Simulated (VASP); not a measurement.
# MgSiTe3 (Pm-3m) in VASP: further runs

Runs on MgSiTe3. Level: LDA. Tasks: single point, relaxation of cell and atoms.

Program: VASP 6.6.1. These are calculated values, not measurements. Logs are shortened: lines on timing, memory, paths and dates and some standing lists are left out, and cuts for length are marked.

## (1) The cell of the first run

The structure is cubic, space group Pm-3m (No. 221). Conventional cell: a = 5.176 Å, b = 5.176 Å, c = 5.176 Å, α = 90.00°, β = 90.00°, γ = 90.00°. Within 4.8 Å of Mg (site symmetry m-3m) lie 12 Te at 3.66 Å and 8 Si at 4.48 Å. Si (site symmetry m-3m) has 6 Te at 2.59 Å within 3.4 Å. Within 3.4 Å of Te (site symmetry 4/mmm) lie 2 Si at 2.59 Å.

## (2) Single point, LDA

Input file INCAR:

```
PREC = Accurate
ENCUT = 520
EDIFF = 1E-6
ISMEAR = 0
SIGMA = 0.1
LREAL = F
LASPH = T
NELM = 80
ALGO = Normal
ISIF = 2
LWAVE = F
LCHARG = T
LELF = T
LVHAR = T
NBANDS = 20
```

Input file KPOINTS:

```
regular mesh
0
Gamma
  6 6 6
```

Input file POSCAR:

```
MgSiTe3
1.0
    5.1761425433      0.0000000000      0.0000000000
    0.0000000000      5.1761425433      0.0000000000
    0.0000000000      0.0000000000      5.1761425433
Mg Si Te
1 1 3
Direct
    0.0000000000      0.0000000000      0.0000000000
    0.5000000000      0.5000000000      0.5000000000
    0.5000000000      0.5000000000      0.0000000000
    0.5000000000      0.0000000000      0.5000000000
    0.0000000000      0.5000000000      0.5000000000
```

Potentials or basis: VASP PAW LDA potentials, release 64 (Mg, Si, Te).

The run is started by

```
> cat potpaw_LDA.64/Mg/POTCAR potpaw_LDA.64/Si/POTCAR potpaw_LDA.64/Te/POTCAR > POTCAR
> mpirun -np 1 vasp_std > vasp.out
```

OUTCAR:

```text
PREC = Accurate
   ENCUT = 520
   EDIFF = 1E-6
   ISMEAR = 0
   LREAL = F
   LASPH = T
   NELM = 80
   ISIF = 2

 ion  position               nearest neighbor table
   1  0.000  0.000  0.000-   3 3.66   4 3.66   5 3.66   4 3.66   5 3.66   3 3.66   5 3.66   5 3.66
                             3 3.66   4 3.66   4 3.66   3 3.66
   2  0.500  0.500  0.500-   3 2.59   4 2.59   5 2.59   3 2.59   4 2.59   5 2.59
   3  0.500  0.500  0.000-   2 2.59   2 2.59   4 3.66   5 3.66   1 3.66   4 3.66   5 3.66   1 3.66
                             4 3.66   4 3.66   1 3.66   5 3.66   5 3.66   1 3.66
   4  0.500  0.000  0.500-   2 2.59   2 2.59   3 3.66   5 3.66   1 3.66   3 3.66   1 3.66   3 3.66
                             5 3.66   3 3.66   1 3.66   5 3.66   1 3.66   5 3.66
   5  0.000  0.500  0.500-   2 2.59   2 2.59   3 3.66   4 3.66   1 3.66   3 3.66   1 3.66   4 3.66
                             1 3.66   1 3.66   3 3.66   4 3.66   3 3.66   4 3.66

  LATTYP: Found a simple cubic cell.
 ALAT       =     5.1761425433

  Lattice vectors:

 A1 = (   5.1761425433,   0.0000000000,   0.0000000000)
 A2 = (   0.0000000000,   5.1761425433,   0.0000000000)
 A3 = (   0.0000000000,   0.0000000000,   5.1761425433)

Analysis of symmetry for initial positions (statically):
=====================================================================
 Subroutine PRICEL returns:
 Original cell was already a primitive cell.

 Routine SETGRP: Setting up the symmetry group for a
 simple cubic supercell.

 Subroutine GETGRP returns: Found 48 space group operations
 (whereof 48 operations were pure point group operations)
 out of a pool of 48 trial point group operations.

The static configuration has the point symmetry O_h .

Analysis of symmetry for dynamics (positions and initial velocities):
=====================================================================
 Subroutine PRICEL returns:
 Original cell was already a primitive cell.

 Routine SETGRP: Setting up the symmetry group for a
 simple cubic supercell.

 Subroutine GETGRP returns: Found 48 space group operations
 (whereof 48 operations were pure point group operations)
 out of a pool of 48 trial point group operations.

The dynamic configuration has the point symmetry O_h .

 Subroutine INISYM returns: Found 48 space group operations
 (whereof 48 operations are pure point group operations),
 and found     1 'primitive' translations

----------------------------------------------------------------------------------------

                                     Primitive cell

  volume of cell :     138.6815

  direct lattice vectors                    reciprocal lattice vectors
     5.176142543  0.000000000  0.000000000     0.193194061  0.000000000  0.000000000
     0.000000000  5.176142543  0.000000000     0.000000000  0.193194061  0.000000000
     0.000000000  0.000000000  5.176142543     0.000000000  0.000000000  0.193194061

  length of vectors
     5.176142543  5.176142543  5.176142543     0.193194061  0.193194061  0.193194061

  position of ions in fractional coordinates (direct lattice)
     0.000000000  0.000000000  0.000000000
     0.500000000  0.500000000  0.500000000
     0.500000000  0.500000000  0.000000000
     0.500000000  0.000000000  0.500000000
     0.000000000  0.500000000  0.500000000

  ion indices of the primitive-cell ions
   primitive index   ion index
                 1           1
                 2           2
                 3           3
                 4           4
                 5           5

----------------------------------------------------------------------------------------

 KPOINTS: regular mesh

Automatic generation of k-mesh.
 Grid dimensions read from file:
 generate k-points for:    6    6    6

 Generating k-lattice:

  Cartesian coordinates                     Fractional coordinates (reciprocal lattice)
     0.032199010  0.000000000  0.000000000     0.166666667  0.000000000  0.000000000
     0.000000000  0.032199010  0.000000000     0.000000000  0.166666667  0.000000000
     0.000000000  0.000000000  0.032199010     0.000000000  0.000000000  0.166666667

  Length of vectors
     0.032199010  0.032199010  0.032199010

  Shift w.r.t. Gamma in fractional coordinates (k-lattice)
     0.000000000  0.000000000  0.000000000

 Subroutine IBZKPT returns following result:
 ===========================================

 Found     20 irreducible k-points:

 Following reciprocal coordinates:
            Coordinates               Weight
  0.000000  0.000000  0.000000      1.000000
  0.166667  0.000000  0.000000      6.000000
  0.333333  0.000000  0.000000      6.000000
  0.500000  0.000000  0.000000      3.000000
  0.166667  0.166667  0.000000     12.000000
  0.333333  0.166667  0.000000     24.000000
[... 12 lines left out ...]
  0.500000  0.500000  0.333333      6.000000
  0.500000  0.500000  0.500000      1.000000
   k-points           NKPTS =     20   k-points in BZ     NKDIM =     20   number of bands    NBANDS=     20
   number of dos      NEDOS =    301   number of ions     NIONS =      5
   total plane-waves  NPLWV =  64000
   dimension x,y,z NGX =    40 NGY =   40 NGZ =   40
   dimension x,y,z NGXF=    80 NGYF=   80 NGZF=   80
   ions per type =               1   1   3
   NGX,Y,Z   is equivalent  to a cutoff of  12.85, 12.85, 12.85 a.u.
   NGXF,Y,Z  is equivalent  to a cutoff of  25.69, 25.69, 25.69 a.u.
 SYSTEM =  unknown system
   PREC   = accura    normal or accurate (medium, high low for compatibility)
   ISTART =      0    job   : 0-new  1-cont  2-samecut
   ICHARG =      2    charge: 1-file 2-atom 10-const
   ISPIN  =      1    spin polarized calculation?
   LNONCOLLINEAR =      F non collinear calculations
   LSORBIT =      F    spin-orbit coupling
   LASPH  =      T    aspherical Exc in radial PAW
   ENCUT  =  520.0 eV  38.22 Ry    6.18 a.u.   9.62  9.62  9.62*2*pi/ulx,y,z
   NELM   =     80;   NELMIN=  2; NELMDL= -5     # of ELM steps
   EDIFF  = 0.1E-05   stopping-criterion for ELM
   LREAL  =      F    real-space projection
   EDIFFG = 0.1E-04   stopping-criterion for IOM
   NSW    =      0    number of steps for IOM
   IBRION =     -1    ionic relax: 0-MD 1-quasi-New 2-CG
   NFREE  =      0    steps in history (QN), initial steepest desc. (CG)
   ISIF   =      2    stress and relaxation
   ISYM   =      2    0-nonsym 1-usesym 2-fastsym
   POTIM  = 0.5000    time-step for ionic-motion
   TEBEG  =    0.0;   TEEND  =   0.0 temperature during run
   PSTRESS=    0.0 pullay stress
   NELECT =      24.0000    total number of electrons
   NUPDOWN=      -1.0000    fix difference up-down
   EMIN   =  10.00;   EMAX   =-10.00  energy-range for DOS
   EFERMI =   0.00;   METHOD = LEGACY
   ISMEAR =     0;   SIGMA  =   0.10  broadening in eV -4-tet -1-fermi 0-gaus
   EFERMI_NEDOS =   21; number of points for ismear=-14 and -15
   IALGO  =     38    algorithm
   IMIX   =      4    mixing-type and parameters
     AMIX     =   0.40;   BMIX     =  1.00
     AMIX_MAG =   1.60;   BMIX_MAG =  1.00
  volume/ion in A,a.u.               =      27.74       187.17
  Fermi-wavevector in a.u.,A,eV,Ry     =   0.912303  1.724002 11.324080  0.832296
  Thomas-Fermi vector in A             =   2.036683
   LORBIT       =      0    0 simple, 1 ext, 2 COOP (PROOUT), +10 PAW based schemes
   GGA     = CA    functional components
   LHFCALC =     F    Hartree Fock is set to
   AEXX    =    0.0000 exact exchange contribution
   IVDW    =     0    specifies the selected vdW correction
   LEPSILON=     F    determine dielectric tensor
   LRPA    =     F    only Hartree local field effects (RPA)
 non-spin polarized calculation
 Gauss-broadening in eV      SIGMA  =   0.10
  energy-cutoff  :      520.00
  volume of cell :      138.68
 maximum number of plane-waves:      3771
 NGX is ok and might be reduce to    40
   NGX = 19   NGY = 19   NGZ = 19

 number of electron      23.9999997 magnetization

 Free energy of the ion-electron system (eV)
  ---------------------------------------------------
  ext. energy  EPLUGINS =         0.00000000
  ---------------------------------------------------
  free energy    TOTEN  =       -18.17799721 eV

  energy without entropy =      -18.17234070  energy(sigma->0) =      -18.17516895

 E-fermi :   5.7086     XC(G=0):  -9.4017

 val. band max:        5.6297654047   @ k =   0.5000   0.5000   0.1667
 cond. band min:       5.7487663783   @ k =   0.5000   0.3333   0.3333
 fundamental gap:      0.1190009736
 Fermi energy:         5.7086040744

 k-point     1 :       0.0000    0.0000    0.0000
  band No.  band energies     occupation
      1      -8.0213      2.00000
      2      -4.6742      2.00000
      3      -4.6742      2.00000
      4      -0.3718      2.00000
      5      -0.3718      2.00000
      6      -0.3718      2.00000
[... 12 lines left out ...]
     19       9.7070      0.00000
     20      11.4412      0.00000

 k-point     2 :       0.1667    0.0000    0.0000
  band No.  band energies     occupation
      1      -7.9134      2.00000
      2      -4.9729      2.00000
      3      -4.6627      2.00000
      4      -0.5972      2.00000
      5      -0.2945      2.00000
      6      -0.2945      2.00000
[... 12 lines left out ...]
     19      10.3339      0.00000
     20      11.0354      0.00000

 k-point     3 :       0.3333    0.0000    0.0000
  band No.  band energies     occupation
      1      -7.6348      2.00000
      2      -5.5880      2.00000
      3      -4.6392      2.00000
      4      -0.6800      2.00000
      5      -0.1183      2.00000
      6      -0.1183      2.00000
[... 12 lines left out ...]
     19      10.2857      0.00000
     20      11.7561      0.00000

 k-point     4 :       0.5000    0.0000    0.0000
  band No.  band energies     occupation
      1      -7.4312      2.00000
      2      -5.9418      2.00000
      3      -4.6274      2.00000
      4      -0.6565      2.00000
      5      -0.0155      2.00000
      6      -0.0155      2.00000
[... 12 lines left out ...]
     19       9.8960      0.00000
     20      11.7685      0.00000

 k-point     5 :       0.1667    0.1667    0.0000
  band No.  band energies     occupation
      1      -7.8039      2.00000
      2      -5.0582      2.00000
      3      -4.8271      2.00000
      4      -1.1763      2.00000
      5      -0.2167      2.00000
      6       0.5209      2.00000
[... 12 lines left out ...]
     19       9.9860      0.00000
     20      10.5753      0.00000

 k-point     6 :       0.3333    0.1667    0.0000
  band No.  band energies     occupation
      1      -7.5194      2.00000
      2      -5.5726      2.00000
      3      -4.8601      2.00000
      4      -1.4261      2.00000
      5      -0.0391      2.00000
      6       1.0806      2.00000
[... 12 lines left out ...]
     19      10.5466      0.00000
     20      11.2301      0.00000

 k-point     7 :       0.5000    0.1667    0.0000
  band No.  band energies     occupation
      1      -7.3078      2.00000
      2      -5.9162      2.00000
      3      -4.8495      2.00000
      4      -1.4584      2.00000
      5       0.0647      2.00000
      6       1.2706      2.00000
[... 12 lines left out ...]
     19      10.4605      0.00000
     20      12.0892      0.00000
[... 185 lines left out ...]
 k-point    16 :       0.5000    0.5000    0.1667
  band No.  band energies     occupation
      1      -6.5125      2.00000
      2      -5.8132      2.00000
      3      -5.8132      2.00000
      4      -2.8957      2.00000
      5       0.9439      2.00000
      6       1.4261      2.00000
[... 12 lines left out ...]
     19      10.8017      0.00000
     20      12.3948      0.00000

 k-point    17 :       0.3333    0.3333    0.3333
  band No.  band energies     occupation
      1      -6.7655      2.00000
      2      -5.5494      2.00000
      3      -5.5494      2.00000
      4      -3.4026      2.00000
      5       1.4909      2.00000
      6       1.7806      2.00000
[... 12 lines left out ...]
     19      10.6063      0.00000
     20      10.7611      0.00000

 k-point    18 :       0.5000    0.3333    0.3333
  band No.  band energies     occupation
      1      -6.4810      2.00000
      2      -5.7911      2.00000
      3      -5.5267      2.00000
      4      -3.6796      2.00000
      5       1.3122      2.00000
      6       1.5542      2.00000
[... 12 lines left out ...]
     19      10.5672      0.00000
     20      10.9383      0.00000

 k-point    19 :       0.5000    0.5000    0.3333
  band No.  band energies     occupation
      1      -6.1163      2.00000
      2      -5.7660      2.00000
      3      -5.7660      2.00000
      4      -4.0492      2.00000
      5       1.1527      2.00000
      6       1.5530      2.00000
[... 12 lines left out ...]
     19      10.6798      0.00000
     20      10.6798      0.00000

 k-point    20 :       0.5000    0.5000    0.5000
  band No.  band energies     occupation
      1      -5.7418      2.00000
      2      -5.7418      2.00000
      3      -5.7418      2.00000
      4      -4.6973      2.00000
      5       1.2804      2.00000
      6       1.2804      2.00000
[... 12 lines left out ...]
     19      11.2145      0.00000
     20      11.2145      0.00000

------------------------ aborting loop because EDIFF is reached ----------------------------------------

  FORCE on cell =-STRESS in cart. coord.  units (eV):
  Direction    XX          YY          ZZ          XY          YZ          ZX
  --------------------------------------------------------------------------------------
  -------------------------------------------------------------------------------------
  Total        0.0737276      0.0737276      0.0737276     -0.0000000     -0.0000000     -0.0000000
  in kB        0.8517696      0.8517696      0.8517696     -0.0000000     -0.0000000     -0.0000000
  external PRESSURE =       0.8517696 kB  Pullay stress =       0.0000000 kB

 VOLUME and BASIS-vectors are now :
 -----------------------------------------------------------------------------
  energy-cutoff  :      520.00
  volume of cell :      138.68
      direct lattice vectors                 reciprocal lattice vectors
     5.176142543  0.000000000  0.000000000     0.193194061  0.000000000  0.000000000
     0.000000000  5.176142543  0.000000000     0.000000000  0.193194061  0.000000000
     0.000000000  0.000000000  5.176142543     0.000000000  0.000000000  0.193194061

 POSITION                                       TOTAL-FORCE (eV/Angst)
 -----------------------------------------------------------------------------------
      0.00000      0.00000      0.00000         0.000000      0.000000      0.000000
      2.58807      2.58807      2.58807         0.000000      0.000000      0.000000
      2.58807      2.58807      0.00000         0.000000      0.000000      0.000000
      2.58807      0.00000      2.58807         0.000000      0.000000      0.000000
      0.00000      2.58807      2.58807         0.000000      0.000000      0.000000
 -----------------------------------------------------------------------------------
    total drift:                                0.000000     -0.000000     -0.000000

  FREE ENERGIE OF THE ION-ELECTRON SYSTEM (eV)
  ---------------------------------------------------
  free  energy   TOTEN  =       -18.1779972071 eV

  energy  without entropy=      -18.1723406972  energy(sigma->0) =      -18.17516895
```

Wall time 26 s (1 thread of Intel Xeon 6975P-C (Granite Rapids), shared host); peak memory 0.22 GiB.

What came out:

- Free energy: -18.1780 eV
- Pressure: 0.1 GPa
- Band gap on the k mesh: zero (band 12 reaches 6.69 eV, above the bottom of band 13 at 4.77 eV)

Caveat: spin-orbit coupling is left out, which moves the levels of the heavy elements.

## (3) Relaxation of cell and atoms, LDA

This run uses another cell than the first one, of 25.96 Å³/atom, 0.936 times its volume.

Input file INCAR:

```
SYSTEM = MgSiTe3
ALGO = Normal
EDIFF = 1E-6
EDIFFG = -0.003
ENCUT = 600
IBRION = 2
ISIF = 3
ISMEAR = 0
LASPH = .True.
LCHARG = .False.
LREAL = .False.
LWAVE = .False.
NELM = 80
NSW = 100
PREC = Accurate
SIGMA = 0.1
```

Input file KPOINTS:

```
k-points
0
Gamma
  6 6 6
  0 0 0
```

Changes to POSCAR since step 2:

```diff
@@ -2,5 +2,5 @@
 1.0
-    5.1761425433      0.0000000000      0.0000000000
-    0.0000000000      5.1761425433      0.0000000000
-    0.0000000000      0.0000000000      5.1761425433
+    5.0634000000      0.0000000000      0.0000000000
+    0.0000000000      5.0634000000      0.0000000000
+    0.0000000000      0.0000000000      5.0634000000
 Mg Si Te
```

Potentials or basis: VASP PAW LDA potentials, release 64 (Mg, Si, Te).

The run is started by

```
> cat potpaw_LDA.64/Mg/POTCAR potpaw_LDA.64/Si/POTCAR potpaw_LDA.64/Te/POTCAR > POTCAR
> mpirun -np 1 vasp_std > vasp.out
```

It took 48 s on 1 thread of Intel Xeon 6975P-C (Granite Rapids), shared host; peak memory 0.23 GiB.

It converged, with:

```
Free energy                            : -18.1779 eV
Relaxed volume                         : 27.78 Å³/atom
Relaxed cell                           : a = 5.179 Å, b = 5.179 Å, c = 5.179 Å, α = 90.00°, β = 90.00°, γ = 90.00°
Space group after relaxing (to 0.05 Å) : Pm-3m (No. 221)
Energy gained by relaxing              : 21.3 meV/atom
Ionic steps                            : 3
Pressure after relaxing                : 0.0 GPa
Band gap on the k mesh                 : zero (band 12 reaches 6.67 eV, above the bottom of band 13 at 4.75 eV)
```

Step by step:
```csv
step,energy change (eV),largest force (eV/Å),pressure (GPa),volume (Å³)
1,0.0000,0.0000,3.98,129.82
2,-0.0937,0.0000,-1.18,142.32
3,-0.1064,0.0000,0.01,138.88
```

Final structure:
```
CELL_PARAMETERS angstrom
5.17863 0.00000 0.00000
0.00000 5.17863 0.00000
0.00000 0.00000 5.17863
ATOMIC_POSITIONS crystal
Mg 0.00000 0.00000 0.00000
Si 0.50000 0.50000 0.50000
Te 0.50000 0.50000 0.00000
Te 0.50000 0.00000 0.50000
Te 0.00000 0.50000 0.50000
```

Levels at points of the mesh, in eV from the Fermi level:
```
           k point  band 10  band 11  band 12  band 13  band 14  band 15
(0.00, 0.00, 0.00)    -0.96    -0.94    -0.94    -0.94    -0.26     3.35
(0.50, 0.00, 0.00)    -1.75    -0.77    -0.77     0.22     0.33     3.05
(0.50, 0.50, 0.00)    -2.18    -1.13     0.76     0.90     1.14     1.14
(0.50, 0.50, 0.50)    -1.08     0.98     0.98     0.98     1.21     1.21
```

Caveat: spin-orbit coupling is left out, which moves the levels of the heavy elements.
